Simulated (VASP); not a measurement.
LaAs (strained zincblende), PBE single-point calculation: VASP's output and the unnamed code's

POSCAR

```
La As
 1.0000000000000000
     0.2467215174000000    3.4768464997000001    3.4768464997000001
     3.4768464997000001    0.2467215174000000    3.4768464997000001
     3.4768464997000001    3.4768464997000001    0.2467215174000000
 La  As
   1   1
Cartesian
  0.0497121604738054  0.0497121604738054  0.0497121604738054
  1.7503914687261943  1.7503914687261943  1.7503914687261941
```

VASP ran with the recommended PBE PAW datasets (16 valence electrons in the cell).

From OUTCAR

```
k-points           NKPTS =     32   k-points in BZ     NKDIM =     32   number of bands    NBANDS=     15

   NELECT =      16.0000    total number of electrons

   dimension x,y,z NGX =    40 NGY =   40 NGZ =   40
   dimension x,y,z NGXF=    80 NGYF=   80 NGZF=   80

  energy-cutoff  :      520.00
  volume of cell :       75.13
      direct lattice vectors                 reciprocal lattice vectors
     0.246721517  3.476846500  3.476846500    -0.160096732  0.149488812  0.149488812
     3.476846500  0.246721517  3.476846500     0.149488812 -0.160096732  0.149488812
     3.476846500  3.476846500  0.246721517     0.149488812  0.149488812 -0.160096732

 k-points in reciprocal lattice and weights: KPOINTS created by Atomic Simulation Env
   0.00000000  0.00000000  0.00000000       0.005
   0.16666667  0.00000000  0.00000000       0.028
   0.33333333  0.00000000  0.00000000       0.028
   0.50000000 -0.00000000 -0.00000000       0.014
   0.16666667  0.16666667  0.00000000       0.028
   0.33333333  0.16666667  0.00000000       0.056
   0.50000000  0.16666667 -0.00000000       0.056
  -0.33333333  0.16666667  0.00000000       0.056
   ...

 E-fermi :   4.0569

 k-point     1 :       0.0000    0.0000    0.0000
  band No.  band energies     occupation
      1     -28.4525      2.00000
      2     -12.1543      2.00000
      3     -12.1182      2.00000
      4     -12.1182      2.00000
      5      -5.5096      2.00000
      6       2.0835      2.00000
      7       2.5404      2.00000
      8       2.5404      2.00000
      9       5.1312      0.00000
     10       6.2366      0.00000
     11       6.2947      0.00000
     12       6.2947      0.00000
     13       6.4374      0.00000
     14       6.4374      0.00000
     15       6.4694      0.00000

 k-point     2 :       0.1667    0.0000    0.0000
  band No.  band energies     occupation
      1     -28.4482      2.00000
      2     -12.2113      2.00000
      3     -12.1538      2.00000
      4     -12.1310      2.00000
      5      -5.3666      2.00000
      6       2.1373      2.00000
      7       2.3884      2.00000
      8       2.6219      2.00000
      9       5.6340      0.00000
     10       6.0299      0.00000
     11       6.1918      0.00000
     12       6.2727      0.00000
     13       6.3901      0.00000
     14       6.3960      0.00000
     15       6.4441      0.00000

 k-point     3 :       0.3333    0.0000    0.0000
  band No.  band energies     occupation
      1     -28.4396      2.00000
      2     -12.3731      2.00000
      3     -12.1673      2.00000
      4     -12.1563      2.00000
      5      -5.1101      2.00000
      6       2.1856      2.00000
      7       2.5773      2.00000
      8       2.7348      2.00000
      9       5.9068      0.00000
     10       5.9344      0.00000
     11       6.1644      0.00000
     12       6.2418      0.00000
     13       6.3893      0.00000
     14       6.4068      0.00000
     15       6.4474      0.00000

 k-point     4 :       0.5000   -0.0000   -0.0000
  band No.  band energies     occupation
      1     -28.4352      2.00000
      2     -12.4505      2.00000
      3     -12.1733      2.00000
      4     -12.1689      2.00000
      5      -4.9978      2.00000
      6       2.4154      2.00000
      7       2.6402      2.00000
      8       2.7634      2.00000
      9       5.9336      0.00000
     10       5.9719      0.00000
     11       6.1579      0.00000
     12       6.1967      0.00000
     13       6.3978      0.00000
     14       6.4169      0.00000
     15       6.4487      0.00000

 k-point     5 :       0.1667    0.1667    0.0000
  band No.  band energies     occupation
      1     -28.4475      2.00000
      2     -12.2216      2.00000
      3     -12.1622      2.00000
      4     -12.1393      2.00000
      5      -5.3143      2.00000
      6       1.9583      2.00000
      7       2.5185      2.00000
      8       2.7468      2.00000
      9       5.6360      0.00000
     10       5.8369      0.00000
     11       6.2960      0.00000
     12       6.2997      0.00000
     13       6.3334      0.00000
     14       6.4455      0.00000
     15       6.4762      0.00000

 k-point     6 :       0.3333    0.1667    0.0000
  band No.  band energies     occupation
      1     -28.4406      2.00000
      2     -12.3330      2.00000
      3     -12.1834      2.00000
      4     -12.1711      2.00000
      5      -5.0919      2.00000
      6       1.9443      2.00000
      7       2.7358      2.00000
      8       2.8568      2.00000
      9       5.5302      0.00000
     10       6.0410      0.00000
     11       6.1974      0.00000
     12       6.3077      0.00000
     13       6.3525      0.00000
     14       6.4340      0.00000
     15       6.4581      0.00000

 ...

  Total        0.8017100      0.8017100      0.8017100     -0.3306040     -0.3306040     -0.3306040
  in kB       17.0974663     17.0974663     17.0974663     -7.0505429     -7.0505429     -7.0505429
  external PRESSURE =      17.0974663 kB  Pullay stress =       0.0000000 kB

 POSITION                                       TOTAL-FORCE (eV/Angst)
 -----------------------------------------------------------------------------------
      0.04971      0.04971      0.04971         0.014144      0.014144      0.014144
      1.75039      1.75039      1.75039        -0.014144     -0.014144     -0.014144
 -----------------------------------------------------------------------------------
    total drift:                               -0.000249     -0.000249     -0.000249

  FREE ENERGIE OF THE ION-ELECTRON SYSTEM (eV)
  ---------------------------------------------------
  free  energy   TOTEN  =       -11.6755071383 eV

  energy  without entropy=      -11.6755071383  energy(sigma->0) =      -11.67550714
```

The two codes use different PAW datasets and cutoffs. VASP's cell holds 16 valence electrons and the unnamed code's 26. The unnamed code's stress includes a Pulay correction; VASP's doesn't.

Task: What does the unnamed code give for the same cell and level of theory?

Result: gap between bands v and c 1.33 eV; least direct gap 1.37 eV; pressure 1.7 GPa; largest force 0.02 eV/Å.

The unnamed code printed

```
SCF 1 converged in 6 iterations: F = -11108.340728 eV  dr2 = 4.00e-8
  greatest PAW one-centre occupation: 0.999 electrons in one spin orbital (limit 2), on the As atom at site 1 (counted from 0), in its partial waves of l = 2
NSCF: frozen V_eff on 8 k-points
SCF converged after 6 iterations
Free energy (F): -11108.340728 eV
Harris-Foulkes:  -11108.340728 eV  (|F-HF|=2.98e-8)
Internal energy: -11108.340728 eV  (E = F + TS)
E sigma→0 (E₀):  -11108.340728 eV
Fermi energy:    7.377000 eV
--- Per-component energies (eV) ---
  E_band       = -343.122308
  E_kinetic    = 295.741362
  E_local      = -2724.985223  (includes V_loc(G=0)·N_el)
  E_nonlocal   = -575.032295
  E_hartree    = 1359.784432
  E_xc         = -218.706896
  E_vxc        = -226.904872  (∫ρ·V_xc dr)
  E_paw        = -7251.692806  (= ΣΔE_a)
  E_vpaw       = 168.489788  (= ΣTr[D̂ρ^β])
  E_aug_tail   = 0.000007  (compensation charges beyond the density's cutoff)
  E_ewald      = -1993.449310
  E_smearing   = -0.000000  (= −TS)
  E_closure    = 0.000000  (closes the sum)
  Σ components = -11108.340728   (vs F -11108.340728, Δ=0.00e0)
--- Forces (eV/Å), atoms counted from 1 ---
  atom   1  La     0.01366285     0.01366285     0.01366285
  atom   2  As    -0.01362792    -0.01362792    -0.01362792
  max |Σ_I F_I| component: 3.49e-5 eV/Å
--- Stress (GPa, compression-positive) ---
        1.700328      -0.703433      -0.703433
       -0.703433       1.700328      -0.703433
       -0.703433      -0.703433       1.700328
  P = ⅓ Tr σ = 1.7003 GPa (17.003 kbar)
--- Band table (eV; the first three rows and the last of 32) ---
  k-point 0: bands = ["-26.8043", "-26.8043", "-26.8039", "-26.7960", "-26.7960", "-25.3604", "-9.0501", "-9.0136", "-9.0136", "-2.4481", "5.1591", "5.6151", "5.6151", "8.1844", "9.2475", "9.3064", "9.3064"]
  k-point 1: bands = ["-26.8056", "-26.8043", "-26.8038", "-26.7960", "-26.7959", "-25.3544", "-9.1080", "-9.0495", "-9.0265", "-2.3045", "5.2131", "5.4636", "5.6967", "8.6734", "9.0777", "9.2279", "9.2844"]
  k-point 2: bands = ["-26.8083", "-26.8042", "-26.8037", "-26.7960", "-26.7959", "-25.3424", "-9.2717", "-9.0635", "-9.0521", "-2.0469", "5.2635", "5.6538", "5.8100", "8.9500", "8.9706", "9.1890", "9.2527"]
  k-point 31: bands = ["-26.8069", "-26.8041", "-26.8041", "-26.7960", "-26.7960", "-25.3473", "-9.3251", "-9.0360", "-9.0360", "-1.8395", "5.1034", "6.0142", "6.0142", "8.8426", "9.1065", "9.1887", "9.1887"]
```

Run time: the PBE single point behind this (2 atoms in its input) took 80 s of wall time on one MPI rank of Intel Xeon Platinum 8488C. The command was `mpirun -np 1 vasp_std`. The host was shared with other jobs.
